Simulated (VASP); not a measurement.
Level of theory: PBE GGA, VASP's PBE PAW potentials (set 64) (plane waves; VASP).

VASP input:

**INCAR**
```
ALGO=Normal
EDIFF=1E-6
ENCUT=400
GGA=PE
ISIF=2
ISMEAR=0
LASPH=.TRUE.
LCHARG=.FALSE.
LREAL=.FALSE.
LWAVE=.FALSE.
NELM=100
PREC=Accurate
SIGMA=0.01
SYSTEM=KF
```

### POSCAR
```
KF
1
    0.0000000000     2.5893820000     2.5893820000
    2.5893820000     0.0000000000     2.5893820000
    2.5893820000     2.5893820000     0.0000000000
K F
1 1
Direct
  0.0000000000   0.0000000000   0.0000000000
  0.5000000000   0.5000000000   0.5000000000
```

KPOINTS:
```
Automatic mesh
0
Gamma
9 9 9
0 0 0
```

POTCAR, in this order: K_sv F (PBE.64 set). Program: vasp_std.

Output of the run:

OSZICAR:
```
       N       E                     dE             d eps       ncg     rms          rms(c)
DAV:   1     0.968151429707E+02    0.96815E+02   -0.74629E+03   840   0.108E+03
DAV:   2    -0.596532218537E+01   -0.10278E+03   -0.95799E+02  1084   0.306E+02
DAV:   3    -0.934945764656E+01   -0.33841E+01   -0.33743E+01  1076   0.520E+01
DAV:   4    -0.942865946355E+01   -0.79202E-01   -0.79180E-01  1192   0.767E+00
DAV:   5    -0.943176001707E+01   -0.31006E-02   -0.31005E-02  1132   0.119E+00    0.630E+00
DAV:   6    -0.825726815705E+01    0.11745E+01   -0.38697E+00   908   0.186E+01    0.440E+00
DAV:   7    -0.823329917974E+01    0.23969E-01   -0.11048E-01  1112   0.301E+00    0.270E+00
DAV:   8    -0.823042529542E+01    0.28739E-02   -0.48360E-02   892   0.258E+00    0.194E-01
DAV:   9    -0.823169130399E+01   -0.12660E-02   -0.61905E-03  1120   0.650E-01    0.119E-01
DAV:  10    -0.823225280411E+01   -0.56150E-03   -0.10205E-03   896   0.330E-01    0.525E-02
DAV:  11    -0.823231363606E+01   -0.60832E-04   -0.36602E-04   924   0.164E-01    0.193E-02
DAV:  12    -0.823230595599E+01    0.76801E-05   -0.59776E-05  1076   0.680E-02    0.655E-03
DAV:  13    -0.823230551907E+01    0.43692E-06   -0.49230E-06   940   0.223E-02
   1 F= -.82323055E+01 E0= -.82323055E+01  d E =-.339440E-21
```

File OUTCAR:
```
------------------------ aborting loop because EDIFF is reached ----------------------------------------
  FORCE on cell =-STRESS in cart. coord.  units (eV):
  Direction    XX          YY          ZZ          XY          YZ          ZX
  --------------------------------------------------------------------------------------
  Total        0.1159695      0.1159695      0.1159695      0.0000000      0.0000000      0.0000000
  in kB        5.3510109      5.3510109      5.3510109      0.0000000      0.0000000      0.0000000
  external PRESSURE =       5.3510109 kB  Pullay stress =       0.0000000 kB
  volume of cell :       34.72
      direct lattice vectors                 reciprocal lattice vectors
     0.000000000  2.589382000  2.589382000    -0.193096268  0.193096268  0.193096268
     2.589382000  0.000000000  2.589382000     0.193096268 -0.193096268  0.193096268
     2.589382000  2.589382000  0.000000000     0.193096268  0.193096268 -0.193096268
  FREE ENERGIE OF THE ION-ELECTRON SYSTEM (eV)
  ---------------------------------------------------
  free  energy   TOTEN  =        -8.2323055191 eV

  energy  without entropy=       -8.2323055191  energy(sigma->0) =       -8.23230552
```
(Selected blocks of OUTCAR.)

At this cut-off the stress carries a Pulay error, which makes the printed pressure too low and pulls relaxed volumes low. The small pressure here doesn't show that the cell is near equilibrium.

The structure comes from a computed database's KF entry; how it stands against other phases isn't given here. The cell was scaled, is compressed against KF's equilibrium cell, and was not relaxed at this level. The run is one of a series of settings (KPOINTS 9×9×9 Γ-centred mesh against the base run), some of them coarse on purpose.
